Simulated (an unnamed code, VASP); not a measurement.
# H9C23N2: VASP beside the unnamed code

One calculation is typed for both programs; each brings its own data sets and cutoff. How far apart do they land? The cell is taken from a series of runs on this material, whose earlier steps may have relaxed, scaled, displaced or heated it; both programs get it as it stands.

Program: the unnamed code. Level of theory: plane waves, with VASP 6.6.1 beside it; single point at PBE. Results are calculated unless marked as measured.

**1. The structure**

The cell holds 34 atoms: 9 H, 2 N and 23 C. Its edges and angles: a = 5.044 Å, b = 5.044 Å, c = 21.664 Å, α = 90.0°, β = 90.0°, γ = 60.0°. It derives from C. As first built, before any earlier steps moved the atoms (in the runner's words): kind terminated face; group NH2; share_of_top_atoms 0.25; rest H; oxygen_in_back_bonds 0; lower_face H. Vacuum lies along c.

**2. VASP: single point, PBE**

A single point gives forces, pressure and levels at one fixed geometry, so differences don't come from the geometry; what else differs is listed under the comparison.

Lines of VASP's logs that name or quote its potential files are left out.

Input file INCAR:

```
SYSTEM = H9C23N2
PREC = Accurate
ENCUT = 520
EDIFF = 1E-06
NELM = 120
ISMEAR = -1
SIGMA = 0.02
LREAL = Auto
ALGO = Normal
GGA = PE
NBANDS = 80
LORBIT = 11
LWAVE = .FALSE.
LCHARG = .FALSE.
ISIF = 2
LDIPOL = .TRUE.
IDIPOL = 3
DIPOL = 0.5 0.5 0.493
LVHAR = .TRUE.
LASPH = .TRUE.
GGA_COMPAT = .FALSE.
NELMDL = -8
KPAR = 4
```

Input file POSCAR:

```
H9C23N2
1.0
    5.0444997770      0.0000000000      0.0000000000
    2.5222498885      4.3686649563      0.0000000000
    0.0000000000      0.0000000000     21.6636689229
H N C
9 2 23
Direct
    0.1159760382      0.0891292305      0.6755632773
    0.7948947314      0.0891292305      0.6755632773
    0.5013420124      0.9973159754      0.6380537705
    0.0004231514      0.5041500080      0.6380806533
    0.4954268408      0.5041500080      0.6380806533
    0.0000000001      0.0000000000      0.3231216290
    0.5000000000      0.0000000000      0.3231216290
    0.0000000001      0.5000000000      0.3231216290
    0.5000000000      0.5000000000      0.3231216290
    0.0109837726      0.9780324549      0.6578005088
    0.0006112277      0.9987775447      0.5895892522
    0.5001803202      0.9996393598      0.5870464613
    0.0001640749      0.4993059563      0.5872105141
    0.5005299690      0.4993059563      0.5872105141
    0.8334707870      0.3330584261      0.5649750358
    0.3333934910      0.3332130181      0.5645400619
    0.8339420048      0.8325173507      0.5649835511
    0.3335406446      0.8325173507      0.5649835511
    0.8338167338      0.3323665326      0.4933249981
    0.3334520942      0.3330958116      0.4930828511
    0.8338470336      0.8337874866      0.4933287555
    0.3323654798      0.8337874866      0.4933287555
    0.1665808580      0.1666050259      0.4694222471
    0.6668141162      0.1666050259      0.4694222471
    0.1666680492      0.6666639016      0.4694554058
    0.6667004160      0.6665991682      0.4696921783
    0.1666666666      0.1666666670      0.3981251810
    0.6666666666      0.1666666670      0.3981251810
    0.1666666666      0.6666666670      0.3981251810
    0.6666666666      0.6666666670      0.3981251810
    0.0000000001      0.0000000000      0.3743594880
    0.5000000000      0.0000000000      0.3743594880
    0.0000000001      0.5000000000      0.3743594880
    0.5000000000      0.5000000000      0.3743594880
```

Input file KPOINTS:

```
Automatic mesh
0
Gamma
6 6 1
0 0 0
```

PAW data sets: H, N and C (PBE family, release 64).

Run with:

```bash
mpirun -np 4 vasp_std
```

Numbers of over 12 decimals in the logs are rounded to 6 here.

Output:

```text
[banner, memory and clock lines left out]
running    4 mpi-ranks, on    1 nodes
[...]
LDA part: xc-table for (Slater+PW92), standard interpolation
 POSCAR, INCAR and KPOINTS ok, starting setup
[...]
entering main loop
       N       E                     dE             d eps       ncg     rms          rms(c)
DAV:   1     0.781385856196E+03    0.78139E+03   -0.50034E+04  2096   0.119E+03
DAV:   2    -0.167165277284E+03   -0.94855E+03   -0.90006E+03  2920   0.287E+02
DAV:   3    -0.264322520169E+03   -0.97157E+02   -0.96161E+02  2640   0.925E+01
DAV:   4    -0.266969450101E+03   -0.26469E+01   -0.26277E+01  2912   0.171E+01
[...]
DAV:  27    -0.254143570849E+03   -0.87497E-05   -0.95305E-06  2128   0.864E-03    0.337E-03
DAV:  28    -0.254143572171E+03   -0.13222E-05   -0.62859E-07  2008   0.287E-03    0.374E-03
DAV:  29    -0.254143571972E+03    0.19958E-06   -0.11408E-06  1872   0.529E-03
   1 F= -.25414357E+03 E0= -.25413947E+03  d E =-.819824E-02
```

From OUTCAR (step 2):

```text
  Total        2.8540908      2.2150864      2.0690287      0.0000000     -0.2340804      0.0000000
  in kB        9.5781031      7.4336551      6.9434967      0.0000000     -0.7855555      0.0000000
  external PRESSURE =       7.9850849 kB  Pullay stress =       0.0000000 kB

 POSITION                                       TOTAL-FORCE (eV/Angst)
 -----------------------------------------------------------------------------------
      0.80985      0.38938     14.63518         0.697379      0.274003      0.283787
      4.23465      0.38938     14.63518        -0.697379      0.274003      0.283787
      5.04450      4.35694     13.82259         0.000000      0.108541      0.424195
      1.27373      2.20246     13.82317         0.049676     -0.060555      0.321427
      3.77077      2.20246     13.82317        -0.049676     -0.060555      0.321427
      0.00000      0.00000      7.00000        -0.000000     -0.000955      0.105709
      2.52225      0.00000      7.00000        -0.000000     -0.012295      0.117818
      1.26112      2.18433      7.00000        -0.009942      0.006427      0.116321
      3.78337      2.18433      7.00000         0.009942      0.006427      0.116321
      2.52225      4.27270     14.25037        -0.000000     -0.823624      0.219979
      2.52225      4.36332     12.77267        -0.000000      0.328877     -0.140892
      5.04450      4.36709     12.71758        -0.000000      0.145613      0.216603
      1.26020      2.18130     12.72113         0.242749     -0.111374      0.408572
      3.78430      2.18130     12.72113        -0.242749     -0.111374      0.408572
[...]
-----------------------------------------------------------------------------------
    total drift:                               -0.000002     -0.004251     -0.033916

  FREE ENERGIE OF THE ION-ELECTRON SYSTEM (eV)
  ---------------------------------------------------
  free  energy   TOTEN  =      -254.1435719717 eV

  energy  without entropy=     -254.1353737290  energy(sigma->0) =     -254.13947285

[... 3 further parts left out ...]
[key lines of the parts left out:]
E-fermi :   2.9185
```

**3. The unnamed code: single point, PBE**

The unnamed code runs on its PAW soft_1 files.

The same cell, functional, mesh and smearing now go to the unnamed code, which takes its cutoff from its data sets.

Input file input.yaml:

```yaml
crystal:
  lattice:
    - [5.044499777, 0.0, 0.0]
    - [2.5222498885, 4.3686649563, 0.0]
    - [0.0, 0.0, 21.6636689229]
  atoms:
    - { symbol: H, position: [0.1159760381, 0.0891292305, 0.6755632773] }
    - { symbol: H, position: [0.7948947313, 0.0891292305, 0.6755632773] }
    - { symbol: "N", position: [0.0109837726, -0.0219675451, 0.6578005088] }
    - { symbol: H, position: [0.5013420123, -0.0026840246, 0.6380537705] }
    - { symbol: H, position: [0.0004231513, 0.504150008, 0.6380806533] }
    - { symbol: H, position: [0.4954268407, 0.504150008, 0.6380806533] }
    - { symbol: "N", position: [0.0006112276, -0.0012224553, 0.5895892522] }
    - { symbol: C, position: [0.5001803201, -0.0003606402, 0.5870464613] }
    - { symbol: C, position: [0.0001640748, 0.4993059563, 0.5872105141] }
    - { symbol: C, position: [0.5005299689, 0.4993059563, 0.5872105141] }
    - { symbol: C, position: [0.833470787, 0.3330584261, 0.5649750358] }
    - { symbol: C, position: [0.333393491, 0.3332130181, 0.5645400619] }
    - { symbol: C, position: [0.8339420047, 0.8325173507, 0.5649835511] }
    - { symbol: C, position: [0.3335406446, 0.8325173507, 0.5649835511] }
    - { symbol: C, position: [0.8338167337, 0.3323665326, 0.4933249981] }
    - { symbol: C, position: [0.3334520942, 0.3330958116, 0.4930828511] }
    - { symbol: C, position: [0.8338470336, 0.8337874866, 0.4933287555] }
    - { symbol: C, position: [0.3323654798, 0.8337874866, 0.4933287555] }
    - { symbol: C, position: [0.166580858, 0.1666050259, 0.4694222471] }
    - { symbol: C, position: [0.6668141161, 0.1666050259, 0.4694222471] }
    - { symbol: C, position: [0.1666680492, 0.6666639016, 0.4694554058] }
    - { symbol: C, position: [0.6667004159, 0.6665991682, 0.4696921783] }
    - { symbol: C, position: [0.1666666665, 0.166666667, 0.398125181] }
    - { symbol: C, position: [0.6666666665, 0.166666667, 0.398125181] }
    - { symbol: C, position: [0.1666666665, 0.666666667, 0.398125181] }
    - { symbol: C, position: [0.6666666665, 0.666666667, 0.398125181] }
    - { symbol: C, position: [0.0, 0.0, 0.374359488] }
    - { symbol: C, position: [0.5, 0.0, 0.374359488] }
    - { symbol: C, position: [0.0, 0.5, 0.374359488] }
    - { symbol: C, position: [0.5, 0.5, 0.374359488] }
    - { symbol: H, position: [0.0, 0.0, 0.323121629] }
    - { symbol: H, position: [0.5, 0.0, 0.323121629] }
    - { symbol: H, position: [0.0, 0.5, 0.323121629] }
    - { symbol: H, position: [0.5, 0.5, 0.323121629] }
kpoints:
  mp_grid: { grid: [6, 6, 1] }
scf:
  occupations: { method: fermi_dirac, width: 0.02 }
  n_extra_bands: 26
hamiltonian:
  xc: pbe
  pseudopotentials: { kind: paw, paw: { folder: soft_1 } }
output:
  forces: true
  write_potential: true
  volumetric_format: []
efield:
  axis: 3
  dipole_correction: true
```

Run with:

```bash
dft run input.yaml --threads 4 --pin off --max-ram 11264MiB --backend cpu --events-out ev --progress --plain --runs-dir out
```

Output:

```text
scf.n_extra_bands = 26 over 56 filled bands (N_el = 111.0): the run solves 82 bands
Engine: dft, x86_64-unknown-linux-gnu
Pseudopotentials: kind: paw
Pseudopotential: H, paw, valence charge 1, recommended cutoff 420 eV (normal), soft_1/H.paw
Pseudopotential: N, paw, valence charge 5, recommended cutoff 420 eV (normal), soft_1/N.paw
Pseudopotential: C, paw, valence charge 4, recommended cutoff 420 eV (normal), soft_1/C.paw
Functional definition: PBE
  parameter kappa = 0.804
  parameter beta = 0.066725
  exchange = pbe_x(kappa = kappa, mu = beta*pi^2/3)
  correlation = pbe_c(beta = beta)
Crystal: 34 atoms, lattice volume = 477.418 Å³
Basis set: ecut = 420 eV, 9415 PW (Γ), exchange–correlation on 72×72×300 points (8 copies of the dense FFT grid, shifted against one another)
Bands: 82, of which v1, the nominal top of the filled ones, is band 56 counted from 1 (55 counted from 0)
Symmetry: 2 space group operations
Space group: Cm (ITA 8), of the structure as read, at distance tolerance 7.8e-5 Å
k-points: 13 of 36 (time reversal used)
Non-local potential: H, projectors of the file, l = 0: 2, l = 1: 1
Non-local potential: N, projectors of the file, l = 0: 2, l = 1: 2, l = 2: 1
Non-local potential: C, projectors of the file, l = 0: 2, l = 1: 2, l = 2: 1
PAW form: soft (Blöchl's): semilocal exchange-correlation on the pseudo side does not see the compensation charge
PAW one-centre angular grid: H, 110 points (default); XC on 64 Gauss nodes
PAW one-centre angular grid: N, 110 points (default); XC on 64 Gauss nodes
PAW one-centre angular grid: C, 110 points (default); XC on 64 Gauss nodes
Initial density: superposition of atomic densities (neutral atoms: chi_scale 0, normalization atom)
Initial wavefunctions: pseudopotential atomic-orbital guess
Functional: x = pbe(κ = 0.804, μ = 0.219515), c = pbe(β = 0.066725)
SCF iter   1: F=—  HF=-6688.856030 eV  |F-HF|=—  |Δ(HF+E_count)|=         —  Δρ=8.98e-2  dr2=3.82e1  ethr=3.10e-3  p=-0.000 e·Å  D=-6.10e-7 V/Å  ΔV_dip=0.00 eV  dr2_dipole=3.06e-1  V_vac-E_F(+/−)=3.92/3.92 eV  ⟨swp⟩=8.7  Hψ=6564  notcnv=0  defer=111
efield: sawtooth ramp at fractional position 0.9493 (placed from the atoms, in the widest stretch of the axis that holds none; the zero of the levels goes with the place), width 0.1000; the density the first Hamiltonian is built on has a dipole p = -0.000 e·Å; the dipole correction subtracts the counter field D = -6.10e-7 V/Å, which shifts the + side's vacuum level by +0.00 eV against the − side's; the planar-averaged density in the ramp window peaks in size at 5.1e-6 e/Å³
preconditioner: auto → LDOS  [metal: Δε(μ)=0.021 eV  Ē_g=16.666 eV  σ=0.020 eV  W_gap=0.25  n_scr=80 (ndim 8)  ℏωp=17.9 eV  f_vac=0.546  D(μ)=3.70/eV (n_scr^D=8)  β→1.0]
SCF iter   2: F=—  HF=-6680.532610 eV  |F-HF|=—  |Δ(HF+E_count)|=    8.32e0  Δρ=4.09e-2  dr2=2.22e1  ethr=3.10e-3  p=-0.324 e·Å  D=-1.23e-1 V/Å  ΔV_dip=2.66 eV  dr2_dipole=1.38e1  V_vac-E_F(+/−)=2.78/0.13 eV  ⟨swp⟩=15.6  Hψ=5574  notcnv=0  defer=231
SCF iter   3: F=—  HF=-6700.929100 eV  |F-HF|=—  |Δ(HF+E_count)|=    2.04e1  Δρ=8.77e-2  dr2=7.84e2  ethr=3.10e-3  p=1.162 e·Å  D=4.40e-1 V/Å  ΔV_dip=-9.54 eV  dr2_dipole=4.62e2  V_vac-E_F(+/−)=-0.03/9.60 eV  ⟨swp⟩=13.8  Hψ=5302  notcnv=0  defer=265  recentre
SCF iter   4: F=—  HF=-6677.582273 eV  |F-HF|=—  |Δ(HF+E_count)|=    2.33e1  Δρ=1.43e-2  dr2=1.86e0  ethr=3.10e-3  p=0.358 e·Å  D=1.36e-1 V/Å  ΔV_dip=-2.94 eV  dr2_dipole=1.50e0  V_vac-E_F(+/−)=1.87/4.78 eV  ⟨swp⟩=8.7  Hψ=3744  notcnv=0  defer=238
SCF iter   5: F=—  HF=-6677.302042 eV  |F-HF|=—  |Δ(HF+E_count)|=   2.80e-1  Δρ=6.50e-3  dr2=9.89e-1  ethr=1.67e-3  p=0.137 e·Å  D=5.20e-2 V/Å  ΔV_dip=-1.13 eV  dr2_dipole=1.05e0  V_vac-E_F(+/−)=1.94/3.05 eV  ⟨swp⟩=4.5  Hψ=1543  notcnv=0  defer=260
SCF iter   6: F=—  HF=-6677.234042 eV  |F-HF|=—  |Δ(HF+E_count)|=   6.80e-2  Δρ=3.44e-3  dr2=2.66e-1  ethr=8.91e-4  p=-0.078 e·Å  D=-2.95e-2 V/Å  ΔV_dip=0.64 eV  dr2_dipole=1.38e-2  V_vac-E_F(+/−)=2.19/1.54 eV  ⟨swp⟩=5.5  Hψ=1571  notcnv=0  defer=249
SCF iter   7: F=—  HF=-6677.214482 eV  |F-HF|=—  |Δ(HF+E_count)|=   1.96e-2  Δρ=1.55e-3  dr2=1.14e-1  ethr=2.39e-4  p=-0.067 e·Å  D=-2.56e-2 V/Å  ΔV_dip=0.55 eV  dr2_dipole=1.76e-2  V_vac-E_F(+/−)=2.28/1.72 eV  ⟨swp⟩=5.1  Hψ=1507  notcnv=0  defer=250
SCF iter   8: F=—  HF=-6677.197487 eV  |F-HF|=—  |Δ(HF+E_count)|=   1.70e-2  Δρ=8.38e-4  dr2=2.52e-2  ethr=1.03e-4  p=-0.069 e·Å  D=-2.63e-2 V/Å  ΔV_dip=0.57 eV  dr2_dipole=1.35e-2  V_vac-E_F(+/−)=2.50/1.92 eV  ⟨swp⟩=6.9  Hψ=1525  notcnv=0  defer=250
SCF iter   9: F=—  HF=-6677.197310 eV  |F-HF|=—  |Δ(HF+E_count)|=   1.78e-4  Δρ=8.16e-4  dr2=7.13e-2  ethr=2.27e-5  p=-0.087 e·Å  D=-3.30e-2 V/Å  ΔV_dip=0.71 eV  dr2_dipole=5.86e-2  V_vac-E_F(+/−)=2.70/1.98 eV  ⟨swp⟩=5.5  Hψ=1685  notcnv=0  defer=251  recentre
[...]
SCF 1 converged in 20 iterations: F = -6677.197103 eV  dr2 = 5.31e-8
  greatest PAW one-centre occupation: 0.813 electrons in one spin orbital (limit 2), on the N atom at site 2 (counted from 0), in its partial waves of l = 0
WARN: The output density's exchange-correlation potential varies sharply where the density is thin. Do not read a vacuum level from v_tot or v_xc, or from such a field of the output density. On a cell that repeats whose density bears no net charge and no dipole along the vacuum's axis use v_es (v_loc + v_h of the components); under efield.dipole_correction with no amplitude use v_es + v_field, which holds any externa [...]
SCF converged after 20 iterations
Free energy (F): -6677.197103 eV
Harris-Foulkes:  -6677.197103 eV  (|F-HF|=6.09e-8)
Internal energy: -6677.188974 eV  (E = F + TS)
E sigma→0 (E₀):  -6677.193038 eV
Entropy (-TS):   -0.008129 eV (-0.239 meV/atom)
Fermi energy:    4.034254 eV
Dipole field:    D = -0.038068 V/Å  (p = -0.100437 e·Å, saw-weighted, corrected)
Work function:   Φ+ = 2.8596 eV   Φ− = 2.0325 eV (in doubt: plateau slope 1.7e-2 eV/Å)
Levels:          The Fermi level and band energies are counted from a zero that moves with the ramp; work functions are not
Vacuum region:   at the solve's end the planar-averaged density reaches 1.35e-4 e/Å³ inside the ramp window [0.9032, 0.0955] (bound 1e-5 e/Å³)
--- Per-component energies (eV) ---
  E_band       = -958.364005
  E_kinetic    = 2441.594047
  E_local      = -83304.375597  (includes V_loc(G=0)·N_el)
  E_nonlocal   = 604.001366
  E_hartree    = 40564.298922
  E_xc         = -1292.179346
  E_vxc        = -1603.400854  (∫ρ·V_xc dr)
  E_paw        = -2560.459170  (= ΣΔE_a)
  E_vpaw       = -224.134779  (= ΣTr[D̂ρ^β])
  E_aug_tail   = -0.007239  (compensation charges beyond the density's cutoff)
  E_efield     = 0.001912  (sawtooth field / dipole correction)
  E_vefield    = -0.643106  (∫n·V_field dr)
  E_ewald      = 36869.936131
  E_smearing   = -0.008129  (= −TS)
  E_closure    = -0.000000  (closes the sum)
  Σ components = -6677.197103   (vs F -6677.197103, Δ=0.00e0)
--- Forces (eV/Å), atoms counted from 1 ---
  atom   1  H      0.70044927     0.29753949     0.28136387
  atom   2  H     -0.70044927     0.29753949     0.28136387
  atom   3  N      0.00000000    -0.87750943     0.16911225
  atom   4  H      0.00000000     0.10912472     0.40045168
  atom   5  H      0.04846709    -0.06202953     0.29654287
  atom   6  H     -0.04846709    -0.06202953     0.29654287
  atom   7  N      0.00000000     0.33727845    -0.11458066
  atom   8  C      0.00000000     0.14631900     0.22781750
  atom   9  C      0.24412412    -0.11208932     0.41729176
  atom  10  C     -0.24412412    -0.11208932     0.41729176
  atom  11  C      0.00000000     1.56022916    -0.85427264
  atom  12  C      0.00000000    -0.02504683    -0.27596058
  atom  13  C     -1.42573992    -0.76321365    -0.83543039
  atom  14  C      1.42573992    -0.76321365    -0.83543039
  atom  15  C      0.00000000    -0.48911391     0.06385761
  atom  16  C      0.00000000     0.01493689     0.09287942
  atom  17  C      0.46473484     0.26210587     0.10419828
  atom  18  C     -0.46473484     0.26210587     0.10419828
  atom  19  C      0.05544271     0.02659558    -0.11667440
  atom  20  C     -0.05544271     0.02659558    -0.11667440
  atom  21  C      0.00000000    -0.06293297    -0.15377620
  atom  22  C      0.00000000     0.00595428     0.35528827
  atom  23  C     -0.01994436    -0.01389642    -0.90549303
  atom  24  C      0.01994436    -0.01389642    -0.90549303
  atom  25  C      0.00000000     0.01372546    -0.90281785
  atom  26  C      0.00000000    -0.00153376    -0.89452299
  atom  27  C      0.00000000    -0.00122628     0.67854451
  atom  28  C      0.00000000     0.01593642     0.72249026
  atom  29  C      0.01299021    -0.00761338     0.72594836
  atom  30  C     -0.01299021    -0.00761338     0.72594836
  atom  31  H      0.00000000    -0.00106615     0.12949204
  atom  32  H      0.00000000    -0.01239923     0.14125024
  atom  33  H     -0.00990768     0.00625439     0.13975167
  atom  34  H      0.00990768     0.00625439     0.13975167
  max |Σ_I F_I| component: 2.51e-4 eV/Å
--- Band table (eV; the first three rows and the last of 13) ---
  k-point 0: bands = [... 52 lower, -1.4609, -0.1465, -0.1422, 3.3149, 3.8440, 3.9109, 5.0670, 5.0847, ... 22 higher]
  k-point 1: bands = [... 52 lower, -1.5727, -0.8516, -0.4134, 3.5649, 4.0440, 4.1420, 5.1760, 5.4336, ... 22 higher]
  k-point 2: bands = [... 52 lower, -2.0225, -1.5604, -1.0760, 4.0301, 4.3954, 4.5140, 5.0063, 5.6802, ... 22 higher]
  k-point 12: bands = [... 52 lower, -2.2617, -1.8875, -1.5081, 4.6337, 4.8983, 4.9623, 5.2406, 5.6395, ... 22 higher]
```

Elapsed: 24 s, on 4 threads of Intel Xeon Platinum 8375C at 2.90GHz (Ice Lake), shared host; peak memory 1.3 GiB.

**4. Comparison**

Known differences besides the potentials themselves: the cutoff is 420 eV in the unnamed code and 520 eV in VASP (PREC = Accurate, projectors in real space). Total energies have different zeros and are not compared.

The two programs side by side:

| quantity | unnamed code | VASP | difference |
| --- | --- | --- | --- |
| work function, lower of the two faces (eV) | 2.03 | 2.04 | -0.01 |
| work function, higher of the two faces (eV) | 2.86 | 2.86 | 0.00 |

Forces on 10 of the 34 atoms, those with the largest forces and the largest differences (eV/Å; atoms numbered as in POSCAR):

| atom | unnamed code x, y, z | VASP x, y, z |
| --- | --- | --- |
| H4 | 0.048, -0.062, 0.297 | 0.050, -0.061, 0.321 |
| N10 | 0.000, -0.878, 0.169 | 0.000, -0.824, 0.220 |
| N11 | 0.000, 0.337, -0.115 | 0.000, 0.329, -0.141 |
| C15 | 0.000, 1.560, -0.854 | 0.000, 1.556, -0.860 |
| C17 | -1.426, -0.763, -0.835 | -1.421, -0.764, -0.837 |
| C18 | 1.426, -0.763, -0.835 | 1.421, -0.764, -0.837 |
| C27 | -0.020, -0.014, -0.905 | -0.020, -0.014, -0.904 |
| C28 | 0.020, -0.014, -0.905 | 0.020, -0.014, -0.904 |
| C29 | 0.000, 0.014, -0.903 | 0.000, 0.014, -0.901 |
| C30 | 0.000, -0.002, -0.895 | 0.000, -0.001, -0.893 |

The forces differ by 11 meV/Å r.m.s., which is 2.5 % of the r.m.s. force of 0.44 eV/Å (both taken over all components).

**5. What came out**

```json
{
  "r.m.s. force difference (single point, PBE)": "2.5 % of the r.m.s. force"
}
```

The r.m.s. force difference is 2.5 % of the r.m.s. force (single point, PBE), within the 3 % picked in this series as the mark of a large difference. How closely two codes agree says nothing of how well the functional describes the real material.

[Lines on the potential files, build, host, timing and source positions are cut from VASP's logs without a mark.]

[Logs are printed without paths, hosts, clocks, repeated set-up lines and the standing remarks that a program may print on its own settings, such as how far it seeks lower states.]

[Hosts, paths, dates, database ids (printed as entryN), source tags and the programs' standing remarks are cut or masked in the printed files.]
